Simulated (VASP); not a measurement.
**From VASP inputs to the unnamed code: Ga$_{2}$SbP (strained ordered alloy on wurtzite lattice)**

INCAR

```
LCHARG = .FALSE.
PREC = Accurate
EDIFF = 1E-7
NBANDS = 26
LREAL = .FALSE.
ENCUT = 520
NSW = 0
NELM = 120
SIGMA = 0.02
LASPH = .TRUE.
ISMEAR = -1
IBRION = -1
LWAVE = .FALSE.
GGA = PE
ISIF = 2
```

KPOINTS

```
KPOINTS created by Atomic Simulation Environment
0
Gamma
12 12 4
0 0 0
```

KPOINTS_OPT

```
special points
7
Reciprocal
0.0000000000 0.0000000000 0.0000000000 1
0.5000000000 0.0000000000 0.0000000000 1
0.3333333333 0.3333333333 0.0000000000 1
0.0000000000 0.0000000000 0.5000000000 1
0.5000000000 0.0000000000 0.5000000000 1
0.3333333333 0.3333333333 0.5000000000 1
0.0000000000 0.0000000000 0.2500000000 1
```

POSCAR

```
P  Sb Ga
 1.0000000000000000
     4.0001316034930827    0.0000000000288673    0.0000000000000000
    -2.0000658017715414    3.4642155870915570    0.0000000000000000
     0.0000000000000000    0.0000000000000000    6.8084667675999997
 P   Sb  Ga
   1   1   2
Cartesian
  2.0000658017382076  1.1547385290497636 -0.0126935074281016
 -0.0000000000166670  2.3094770580706605  3.3678350992714523
  2.0000658017382076  1.1547385290497636  4.4361755846885425
 -0.0000000000166670  2.3094770580706605  0.7192662836489530
```

VASP ran with the recommended PBE PAW datasets (36 valence electrons in the cell).

Q: Write an unnamed-code input for this cell and level of theory.

A: 

```yaml
crystal:
  lattice:
    - [4.0001316035, 0.0, 0.0]
    - [-2.0000658018, 3.4642155871, 0.0]
    - [0.0, 0.0, 6.8084667676]
  atoms:
    - { symbol: P, position: [0.6666666667, 0.3333333333, -0.0018643709] }
    - { symbol: Sb, position: [0.3333333333, 0.6666666667, 0.4946539675] }
    - { symbol: Ga, position: [0.6666666667, 0.3333333333, 0.6515674874] }
    - { symbol: Ga, position: [0.3333333333, 0.6666666667, 0.1056429161] }
kpoints:
  mp_grid: { grid: [12, 12, 4] }
  band_path:
    path:
      - [0.0, 0.0, 0.0]
      - [0.5, 0.0, 0.0]
      - [0.3333333333, 0.3333333333, 0.0]
      - [0.0, 0.0, 0.5]
      - [0.5, 0.0, 0.5]
      - [0.3333333333, 0.3333333333, 0.5]
      - [0.0, 0.0, 0.25]
    npoints: 1
hamiltonian:
  xc: pbe
scf:
  occupations: { method: fermi_dirac, width: 0.02 }
  n_extra_bands: 5
output:
  forces: true
  stress: true
  eigenvalues: true
```

Other inputs would serve too.

|  | VASP | unnamed code |
| --- | --- | --- |
| gap between bands v and c | -0.09 eV (bands overlap: a metal) | -0.08 eV (bands overlap: a metal) |
| least direct gap | 0.00 eV | 0.00 eV |
| pressure | 4.5 GPa | 4.4 GPa |
| largest force | 0.09 eV/Å | 0.09 eV/Å |

Each program uses its own PAW datasets. VASP's cell holds 36 valence electrons and the unnamed code's 46. The unnamed code's stress includes a Pulay correction; VASP's doesn't.

Run time: the PBE single point behind this (4 atoms in its input) took 3.1 min of wall time on one MPI rank of Intel Xeon Platinum 8488C. Command: `mpirun -np 1 vasp_std`. The host was shared with other jobs, which can slow a run.
